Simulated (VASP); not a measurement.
Input for VASP

**POSCAR**
```
Be
1
    1.1333528340    -1.9630245221     0.0113335283
    1.1333528340     1.9630245221     0.0113335283
    0.0355748849     0.0000000000     3.5574884883
Be
2
Direct
  0.3333330000   0.6666670000   0.2500000000
  0.6666670000   0.3333330000   0.7500000000
```

### KPOINTS
```
kpoints
0
G
18 18 10
```

INCAR:
```
SYSTEM=Be
PREC=Accurate; ENCUT=480; LREAL=.FALSE.
LASPH=.TRUE.
EDIFF=1E-7; NELM=100; ALGO=Normal
ISMEAR=1; SIGMA=0.1
GGA=PE
ISIF=2
LWAVE=.FALSE.; LCHARG=.FALSE.
```

POTCAR, in this order: Be (PBE.64 set). Program: vasp_std.

### Question
Translate this PBE calculation to Quantum ESPRESSO's pw.x.

### Answer
One equivalent input (not run):
```
&CONTROL
  calculation = 'scf'
  pseudo_dir = './pseudo'
  outdir = './out'
  tprnfor = .true.
  tstress = .true.
/
&SYSTEM
  ibrav = 0
  nat = 2
  ntyp = 1
  ecutwfc = 88
  occupations = 'smearing'
  smearing = 'methfessel-paxton'
  degauss = 0.00735
  input_dft = 'pbe'
/
&ELECTRONS
  conv_thr = 7.3e-09
  electron_maxstep = 100
/
ATOMIC_SPECIES
  Be 9.012 Be.upf
CELL_PARAMETERS angstrom
     1.1333528   -1.9630245    0.0113335
     1.1333528    1.9630245    0.0113335
     0.0355749    0.0000000    3.5574885
ATOMIC_POSITIONS crystal
  Be   0.3333330  0.6666670  0.2500000
  Be   0.6666670  0.3333330  0.7500000
K_POINTS automatic
  18 18 10 0 0 0
```
What does not carry over: the potentials are each code's own (VASP's PAW set, PseudoDojo norm-conserving files in pw.x), so ENCUT and ecutwfc are chosen apart and not converted; conv_thr bounds pw.x's estimated SCF error, while EDIFF bounds the energy change between steps.

The compound is Be in the hcp structure. This cell was strained or had an atom moved on purpose.
